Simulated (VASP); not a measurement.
Method: PBE GGA with D3 dispersion (Becke-Johnson damping), VASP's PBE PAW potentials (set 64) (plane waves; VASP 6.6.1).

The input files of a VASP run:

**INCAR**
```
! general
SYSTEM =Yb
PREC   =Accurate
ENCUT  =520
LREAL  =.False.
LASPH  =.True.
ICHARG =11

! electronic loop
EDIFF  =1E-7
NELM   =100
ALGO   =Normal
LMAXMIX=6

! smearing
ISMEAR =0
SIGMA  =0.05

! functional
GGA    =PE
IVDW   =12

! output
LWAVE  =.False.
LCHARG =.False.
LORBIT =11
```

### POSCAR
```
Yb
1
    0.0000000000     2.6422093029     2.6422093029
    2.6422093029     0.0000000000     2.6422093029
    2.6422093029     2.6422093029     0.0000000000
Yb
1
Direct
  0.0000000000   0.0000000000   0.0000000000
```

**KPOINTS**
```
k-points along high-symmetry lines
15
Line-mode
Reciprocal
  0.000000   0.000000   0.000000 ! GAMMA
  0.500000   0.000000   0.500000 ! X

  0.500000   0.000000   0.500000 ! X
  0.625000   0.250000   0.625000 ! U

  0.375000   0.375000   0.750000 ! K
  0.000000   0.000000   0.000000 ! GAMMA

  0.000000   0.000000   0.000000 ! GAMMA
  0.500000   0.500000   0.500000 ! L

  0.500000   0.500000   0.500000 ! L
  0.500000   0.250000   0.750000 ! W

  0.500000   0.250000   0.750000 ! W
  0.500000   0.000000   0.500000 ! X
```

POTCAR, in this order: Yb_2 (PBE.64 set). Program: vasp_std. Read from the step before: CHGCAR.

The run wrote:

OSZICAR:
```
       N       E                     dE             d eps       ncg     rms          rms(c)
DAV:   1     0.271378365054E+01    0.27138E+01   -0.43507E+03  1488   0.858E+02
DAV:   2    -0.178426021405E+01   -0.44980E+01   -0.43845E+01  1688   0.498E+01
DAV:   3    -0.181550710270E+01   -0.31247E-01   -0.31200E-01  2088   0.475E+00
DAV:   4    -0.181558919239E+01   -0.82090E-04   -0.82088E-04  1888   0.183E-01
DAV:   5    -0.181558943621E+01   -0.24382E-06   -0.24382E-06  2088   0.642E-03
DAV:   6    -0.181558943594E+01    0.26614E-09   -0.34926E-10  1928   0.128E-04
   1 F= -.21131845E+01 E0= -.21123986E+01  d E =-.157183E-02
```

**OUTCAR**
```
 val. band max:        1.7170401529   @ k =   0.5000   0.3214   0.6786

 cond. band min:       1.7447871667   @ k =   0.5000   0.3393   0.6607



 k-point     1 :       0.0000    0.0000    0.0000
  band No.  band energies     occupation
      1     -21.2476      2.00000
      2     -21.2476      2.00000
      3     -21.2476      2.00000
      4      -3.3861      2.00000
      5       4.8340      0.00000
      6       4.8340      0.00000
      7       4.8340      0.00000
      8       7.0097      0.00000

 k-point     2 :       0.0357    0.0000    0.0357
  band No.  band energies     occupation
      1     -21.2520      2.00000
      2     -21.2491      2.00000
      3     -21.2491      2.00000
      4      -3.3466      2.00000
      5       4.7689      0.00000
      6       4.8537      0.00000
      7       4.8537      0.00000
      8       6.9286      0.00000

 k-point     3 :       0.0714    0.0000    0.0714
  band No.  band energies     occupation
      1     -21.2651      2.00000
      2     -21.2538      2.00000
      3     -21.2538      2.00000
      4      -3.2289      2.00000
      5       4.5879      0.00000
      6       4.9131      0.00000
      7       4.9131      0.00000
      8       6.6947      0.00000

 k-point     4 :       0.1071    0.0000    0.1071
  band No.  band energies     occupation
      1     -21.2860      2.00000
      2     -21.2614      2.00000
      3     -21.2614      2.00000
      4      -3.0355      2.00000
      5       4.3254      0.00000
      6       5.0127      0.00000
      7       5.0127      0.00000
      8       6.3361      0.00000

 k-point     5 :       0.1429    0.0000    0.1429
  band No.  band energies     occupation
      1     -21.3134      2.00000
      2     -21.2713      2.00000
      3     -21.2713      2.00000
      4      -2.7708      2.00000
      5       4.0178      0.00000
      6       5.1536      0.00000
      7       5.1536      0.00000
      8       5.8931      0.00000
...
```

The 4f electrons are frozen in the core of the lanthanide potential, so the 4f levels are missing from the bands. The 4f shell of divalent Yb is full and carries no moment. Yb is a metal at ambient pressure: the small gap between the printed band edges is no sign of a semiconductor, since they lie at neighbouring k-points of the path, whose spacing can hide a band crossing. Spin–orbit coupling is left out. The density is held fixed in this step, so its total energy and stress have no physical meaning.

The crystal is elemental Yb in the fcc structure. It was relaxed first, which changed the volume by -10 %.
